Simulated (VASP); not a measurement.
VASP runs on GaCu$_{3}$ (space group P6_3/mmc) share one base input (LDA (Ceperley-Alder, Perdew-Zunger), plane waves, VASP's LDA PAW potentials (set 64)) and change the settings named in each case.

**INCAR**
```
ALGO=Normal
EDIFF=1E-6
ENCUT=300
ISIF=2
ISMEAR=0
LASPH=.True.
LCHARG=.False.
LMAXMIX=4
LREAL=.False.
LWAVE=.False.
NELM=100
PREC=Accurate
SIGMA=0.1
SYSTEM=GaCu3
```

File POSCAR:
```
GaCu3
5.157390
  1.0000000000   0.0000000000   0.0000000000
 -0.5000000000   0.8660254509   0.0000000000
  0.0000000000   0.0000000000   0.8146058374
Ga Cu
2 6
Cartesian
 -0.0000005000   0.5773505892   0.6109543781
  0.5000005000   0.2886748616   0.2036514594
 -0.0000000000   0.2864552384   0.2036514594
  0.5000000000   0.5795702125   0.6109543781
  0.7519225000   0.1432276192   0.6109543781
 -0.2519225000   0.7227978317   0.2036514594
  0.2519225000   0.7227978317   0.2036514594
  0.2480775000   0.1432276192   0.6109543781
```

**KPOINTS**
```
Automatic mesh
0
Gamma
5 5 5
0 0 0
```

POTCAR, in this order: Ga_d Cu (LDA.64 set). Program: vasp_std.

```csv
change,E(σ→0) (eV/atom),pressure (GPa),largest force (eV/Å),−TS (eV)
base run,-4.5376,-8.31,0.047,-0.0083
"GGA = PS, POTCAR Ga_d Cu (PBE.64 set)",-4.1826,…,…,…
"GGA_COMPAT = .FALSE., LNONCOLLINEAR = .TRUE., LSORBIT = .TRUE., MAGMOM = 0.0 0.0 0.0 0.0 0.0 0.0 0.0 0.0 0.0 0.0 0.0 0.0 0.0 0.0 0.0 0.0 0.0 0.0 0.0 0.0 0.0 0.0 0.0 0.0, program vasp_ncl",-4.5440,-8.42,0.047,-0.0083
KPOINTS 2×2×2 Γ-centred mesh,-4.5423,-8.89,0.069,-0.0386
```

Task: What belongs in the gaps?

Result: 
- GGA = PS, POTCAR Ga_d Cu (PBE.64 set), pressure (GPa): -2.83
- GGA = PS, POTCAR Ga_d Cu (PBE.64 set), largest force (eV/Å): 0.025
- GGA = PS, POTCAR Ga_d Cu (PBE.64 set), −TS (eV): -0.0079

Energies of different potentials or functionals have different zeros.  At 300 eV the pressure can carry a Pulay error.

Left out are runs that ran out of time, are held back, or changed the cell or the kind of run, fixed moments of cells without a moment, rows past the twelfth, gaps on odd meshes, pressures of charged cells and columns that move by less than the noise.

The structure comes from a computed database's GaCu3 entry (P6_3/mmc); how it stands against other phases isn't given here. The cell was not relaxed at this level.
